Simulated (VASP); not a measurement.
# Tm2MgC2 in VASP: further runs, part 2 of 2

VASP 6.6.1.

## 5. Relaxation of cell and atoms, PBE

This run uses another cell than the first one, of 19.58 Å³/atom.

File INCAR:

```
PREC     = Accurate       # precision mode
ENCUT    = 600            # plane-wave cutoff, eV
EDIFF    = 1E-7           # SCF threshold, eV
ISMEAR   = 0              # smearing method
SIGMA    = 0.2            # smearing width, eV
LREAL    = False          # projectors in reciprocal space
LASPH    = True           # aspherical terms in the spheres
NELM     = 200            # most SCF steps
ALGO     = Normal         # electronic algorithm
ISIF     = 3              # what is computed and relaxed
LWAVE    = False          # write WAVECAR
LCHARG   = False          # write CHGCAR
GGA      = PE             # functional
IBRION   = 2              # ionic algorithm
NSW      = 36             # ionic steps
EDIFFG   = -0.08          # ionic threshold
GGA_COMPAT= False        
NELMIN   = 4            
LMAXMIX  = 6              # l up to which the mixer works
```

File KPOINTS:

```
Automatic mesh
0
Gamma
  4 4 3
```

File POSCAR:

```
Tm2MgC2
1.0
    4.2684478700      0.0000000000      0.0000000000
   -2.1342239300      3.6965842900      0.0000000000
    0.0000000000      0.0000000000      6.2043082500
Tm Mg C
2 1 2
Direct
    0.3333333300      0.6666666700      0.5000000000
    0.6666666700      0.3333333300      0.5000000000
    0.0000000000      0.0000000000      0.5000000000
    0.0000000000      0.0000000000      0.1569020200
    0.0000000000      0.0000000000      0.8430979800
```

Potentials or basis: VASP PAW PBE potentials, release 64 (Tm_3, Mg, C), 4f in core.

On the command line:

```console
cat potpaw_PBE.64/Tm_3/POTCAR potpaw_PBE.64/Mg/POTCAR potpaw_PBE.64/C/POTCAR > POTCAR
mpirun -np 1 vasp_std > vasp.out
```

OUTCAR:

```text
PREC = Accurate
   ENCUT = 600
   EDIFF = 1E-7
   ISMEAR = 0
   LREAL = False
   LASPH = True
   NELM = 200
   ISIF = 3
   GGA = PE
   IBRION = 2
   NSW = 36
   EDIFFG = -0.08
   NELMIN = 4

 ion  position               nearest neighbor table
   1  0.333  0.667  0.500-   3 2.46   2 2.46   2 2.46   3 2.46   3 2.46   2 2.46
   2  0.667  0.333  0.500-   3 2.46   1 2.46   1 2.46   3 2.46   3 2.46   1 2.46
   3  0.000  0.000  0.500-   4 2.13   5 2.13   1 2.46   2 2.46   1 2.46   2 2.46   2 2.46   1 2.46

   4  0.000  0.000  0.157-   5 1.95   3 2.13
   5  0.000  0.000  0.843-   4 1.95   3 2.13

  LATTYP: Found a hexagonal cell.
 ALAT       =     4.2684478700
 C/A-ratio  =     1.4535279425

  Lattice vectors:

 A1 = (   4.2684478700,   0.0000000000,   0.0000000000)
 A2 = (  -2.1342239300,   3.6965842900,   0.0000000000)
 A3 = (   0.0000000000,   0.0000000000,   6.2043082500)

Analysis of symmetry for initial positions (statically):
=====================================================================
 Subroutine PRICEL returns:
 Original cell was already a primitive cell.

 Routine SETGRP: Setting up the symmetry group for a
 hexagonal supercell.
[... 157 lines left out ...]

  energy without entropy =      -11.51077846  energy(sigma->0) =      -11.52598228

------------------------ aborting loop because EDIFF is reached ----------------------------------------

  FORCE on cell =-STRESS in cart. coord.  units (eV):
  Direction    XX          YY          ZZ          XY          YZ          ZX
  --------------------------------------------------------------------------------------
  -------------------------------------------------------------------------------------
  Total       30.3909752     30.3909752    -22.7033476      0.0000000      0.0000000      0.0000000
  in kB      497.3833651    497.3833650   -371.5664718      0.0000007      0.0000000      0.0000000
  external PRESSURE =     207.7334194 kB  Pullay stress =       0.0000000 kB
[... 98 lines left out ...]
  FREE ENERGIE OF THE ION-ELECTRON SYSTEM (eV)
  ---------------------------------------------------
  free  energy   TOTEN  =       -20.1447758351 eV

  energy  without entropy=      -20.0274377188  energy(sigma->0) =      -20.08610678

[... ionic steps 4 to 14 ...]

--------------------------------------- Ionic step       15  -------------------------------------------

 number of electron      28.0000009 magnetization

------------------------ aborting loop because EDIFF is reached ----------------------------------------
[... 73 lines left out ...]
--------------------------------------- Ionic step       17  -------------------------------------------

 number of electron      28.0000008 magnetization

 Free energy of the ion-electron system (eV)
  ---------------------------------------------------
  ext. energy  EPLUGINS =         0.00000000
  ---------------------------------------------------
  free energy    TOTEN  =       -22.12275877 eV

  energy without entropy =      -22.02038601  energy(sigma->0) =      -22.07157239

 E-fermi :   1.3785     XC(G=0):  -7.7518

 val. band max:        1.2446483356   @ k =   0.2500   0.2500   0.0000
 cond. band min:       1.3821735709   @ k =   0.2500  -0.0000   0.0000
 fundamental gap:      0.1375252352
 Fermi energy:         1.3785269895

 k-point     1 :       0.0000    0.0000    0.0000
  band No.  band energies     occupation
      1     -25.5822      2.00000
      2     -25.5001      2.00000
      3     -25.1817      2.00000
      4     -25.1817      2.00000
      5     -24.8297      2.00000
      6     -24.8297      2.00000
[... 189 lines left out ...]
  FREE ENERGIE OF THE ION-ELECTRON SYSTEM (eV)
  ---------------------------------------------------
  free  energy   TOTEN  =       -22.1227587658 eV

  energy  without entropy=      -22.0203860142  energy(sigma->0) =      -22.07157239

 reached required accuracy - stopping structural energy minimisation
```

CONTCAR:

```text
Tm2MgC2
   1.00000000000000
     5.6548055064496339    0.0000000020075271    0.0000000000000000
    -2.8274027448622880    4.8972052207395702   -0.0000000000000000
     0.0000000000000000   -0.0000000000000000    5.4451151739733108
  Tm              Mg              C
     2     1     2
Direct
     0.3333333300000021    0.6666666699999979    0.5000000000000000
     0.6666666699999979    0.3333333300000021    0.5000000000000000
     0.0000000000000000    0.0000000000000000    0.5000000000000000
     0.0000000000000000    0.0000000000000000    0.1170389899166352
     0.0000000000000000    0.0000000000000000    0.8829610100833647

  0.00000000E+00  0.00000000E+00  0.00000000E+00
  0.00000000E+00  0.00000000E+00  0.00000000E+00
  0.00000000E+00  0.00000000E+00  0.00000000E+00
  0.00000000E+00  0.00000000E+00  0.00000000E+00
  0.00000000E+00  0.00000000E+00  0.00000000E+00
```

Wall time 6.5 min (1 thread of Intel Xeon Platinum 8259CL at 2.50GHz (Skylake/Cascade Lake), shared host); peak memory 0.27 GiB.

Results:

```
Free energy                           : -22.1228 eV
Relaxed volume                        : 30.16 Å³/atom
Relaxed cell                          : a = 5.655 Å, b = 5.655 Å, c = 5.445 Å, α = 90.00°, β = 90.00°, γ = 120.00°
Space group after relaxing (to 0.1 Å) : P6/mmm (No. 191)
Pressure after relaxing               : 0.0 GPa
Largest force after relaxing          : 0.018 eV/Å
Band gap on the k mesh                : zero (bands 14 and 15 overlap by 0.25 eV)
```

Forces in eV/Å, atoms in the order of the input:
```
Tm   0.000  0.000  0.000
Tm   0.000  0.000  0.000
Mg   0.000  0.000  0.000
C    0.000  0.000 -0.018
C    0.000  0.000  0.018
```

Final structure:
```
CELL_PARAMETERS angstrom
5.65481 0.00000 0.00000
-2.82740 4.89721 0.00000
0.00000 0.00000 5.44512
ATOMIC_POSITIONS crystal
Tm 0.33333 0.66667 0.50000
Tm 0.66667 0.33333 0.50000
Mg 0.00000 0.00000 0.50000
C 0.00000 0.00000 0.11704
C 0.00000 0.00000 0.88296
```

Caveat: the k points lie up to 0.38 Å⁻¹ apart in the final cell; the electronic state changed during the relaxation; the volume moved by over 15 % at a fixed basis, so the end points are rough; spin-orbit coupling is left out, which moves the levels of the heavy elements; the 4f electrons are frozen in the core, so they carry no moment and show no levels.

## 6. Relaxation of cell and atoms, PBE

This run uses another cell than the first one, of 20.85 Å³/atom.

File INCAR:

```
  ALGO = Normal
  EDIFF = 1E-7
  EDIFFG = -0.08
  ENCUT = 600
  GGA = PE
  GGA_COMPAT = False
  IBRION = 2
  ISIF = 3
  ISMEAR = 0
  LASPH = True
  LCHARG = False
  LMAXMIX = 6
  LREAL = False
  LWAVE = False
  NELM = 200
  NELMIN = 4
  NSW = 36
  PREC = Accurate
  SIGMA = 0.2
```

File KPOINTS:

```
k-points
0
Gamma
  4 4 3
```

File POSCAR:

```
Tm2MgC2
1.0
    4.7470772700      0.0000000000      0.0000000000
   -2.3735386400      4.1110895100      0.0000000000
    0.0000000000      0.0000000000      5.3421809200
Tm Mg C
2 1 2
Direct
    0.3333333300      0.6666666700      0.0000000000
    0.6666666700      0.3333333300      0.0000000000
    0.0000000000      0.0000000000      0.5000000000
    0.3333333300      0.6666666700      0.5000000000
    0.6666666700      0.3333333300      0.5000000000
```

Potentials or basis: VASP PAW PBE potentials, release 64 (Tm_3, Mg, C), 4f in core.

On the command line:

```console
cat potpaw_PBE.64/Tm_3/POTCAR potpaw_PBE.64/Mg/POTCAR potpaw_PBE.64/C/POTCAR > POTCAR
mpirun -np 1 vasp_std > vasp.out
```

It took 5.2 min on 1 thread of Intel Xeon Platinum 8259CL at 2.50GHz (Skylake/Cascade Lake), shared host; peak memory 0.29 GiB.

It converged, with:

```yaml
Free_energy: -21.5923 eV
Relaxed_volume: 21.46 Å³/atom
Relaxed_cell: a = 5.311 Å, b = 5.311 Å, c = 4.394 Å, α = 90.00°, β = 90.00°, γ = 120.00°
Space_group_after_relaxing_to_0.1_Å: P6/mmm (No. 191)
Energy_gained_by_relaxing: 346.8 meV/atom
Ionic_steps: 15
Pressure_after_relaxing: 0.0 GPa
Band_gap_on_the_k_mesh: zero (bands 14 and 15 overlap by 1.58 eV)
```

Stress tensor (GPa, compression positive):
```
 0.05  0.00  0.00
 0.00  0.05  0.00
 0.00  0.00 -0.14
```

The path:
```csv
step,energy change (eV),largest force (eV/Å),pressure (GPa),volume (Å³)
1,0.0000,0.0000,-6.18,104.26
2,-1.4382,0.0000,7.62,91.38
3,-1.5090,0.0000,4.70,93.16
4,-1.5104,0.0000,4.09,93.54
5,-1.6556,0.0000,1.52,99.30
6,-1.6925,0.0000,-1.54,107.75
7,-1.6978,0.0000,-0.84,105.64
8,-1.7131,0.0000,0.03,104.95
9,-1.7189,0.0000,0.63,104.40
10,-1.6990,0.0000,2.69,103.22
11,-1.7196,0.0000,0.84,104.28
12,-1.7204,0.0000,1.04,104.04
13,-1.7271,0.0000,1.12,105.17
14,-1.7271,0.0000,1.10,105.13
15,-1.7341,0.0000,-0.01,107.32
```

Final structure:
```
Tm Mg C
1.0
     5.31057    0.00000    0.00000
    -2.65528    4.59909    0.00000
     0.00000    0.00000    4.39390
Tm Mg C
2 1 2
Direct
  0.33333 0.66667 0.00000
  0.66667 0.33333 0.00000
  0.00000 0.00000 0.50000
  0.33333 0.66667 0.50000
  0.66667 0.33333 0.50000
```

Levels at points of the mesh, in eV from the Fermi level:
| k point | band 9 | band 10 | band 11 | band 12 | band 13 | band 14 | band 15 | band 16 | band 17 | band 18 |
| --- | --- | --- | --- | --- | --- | --- | --- | --- | --- | --- |
| (0.00, 0.00, 0.00) | -3.18 | -1.56 | -1.56 | -0.73 | -0.73 | 0.09 | 1.41 | 1.95 | 1.95 | 2.43 |
| (0.50, 0.00, 0.00) | -3.28 | -2.19 | -1.13 | -0.16 | 0.46 | 0.53 | 0.88 | 1.12 | 1.15 | 1.43 |

Caveat: the k points lie up to 0.48 Å⁻¹ apart in the final cell, too coarse for converged energies and pressures of a metal; the electronic state changed during the relaxation; a cell axis changed by over 15 % at a fixed basis, so the end point is rough; spin-orbit coupling is left out, which moves the levels of the heavy elements; the 4f electrons are frozen in the core, so they carry no moment and show no levels. Spin polarisation is off, so any magnetic state and its effect on volume and gap are missing.

## 7. The runs side by side

```tsv
task	cell	k mesh	gap on the mesh (eV)	pressure (GPa)	relaxed volume (Å³/atom)	largest force (eV/Å)
single point	a = 5.292, b = 5.292, c = 4.367 Å, angles 90.0, 90.0, 120.0°, 5 atoms, atomic positions A	4 × 4 × 3	none	0.9	-	-
single point	a = 5.678, b = 5.678, c = 5.461 Å, angles 90.0, 90.0, 120.0°, 5 atoms, atomic positions B	4 × 4 × 3	none	0.2	-	0.13
single point	a = 5.191, b = 5.191, c = 4.521 Å, angles 90.0, 90.0, 120.0°, 5 atoms, atomic positions C	4 × 4 × 4	none	0.5	-	0.02
relaxation of cell and atoms	relaxed from a = 4.268, b = 4.268, c = 6.204 Å, angles 90.0, 90.0, 120.0°, 5 atoms, atomic positions D	4 × 4 × 3	none	0.0	30.16	0.02
relaxation of cell and atoms	relaxed from a = 4.747, b = 4.747, c = 5.342 Å, angles 90.0, 90.0, 120.0°, 5 atoms, atomic positions A	4 × 4 × 3	none	0.0	21.46	-
```

Alike in all rows: level PBE; potentials or basis VASP PAW PBE potentials, release 64 (Tm_3, Mg, C), 4f in core; no spin polarisation; cutoff (eV) 600; smearing gaussian 0.2 eV.

Caveats: some runs use coarse meshes; spin-orbit coupling is left out, which moves the levels of the heavy elements; the 4f electrons are frozen in the core, so they carry no moment and show no levels; the electronic state changed during the relaxation (at least some runs); the volume moved by over 15 % at a fixed basis, so the end points are rough (at least some runs); a cell axis changed by over 15 % at a fixed basis, so the end point is rough (at least some runs).

Absolute energies hang on the potentials; compare differences alone.
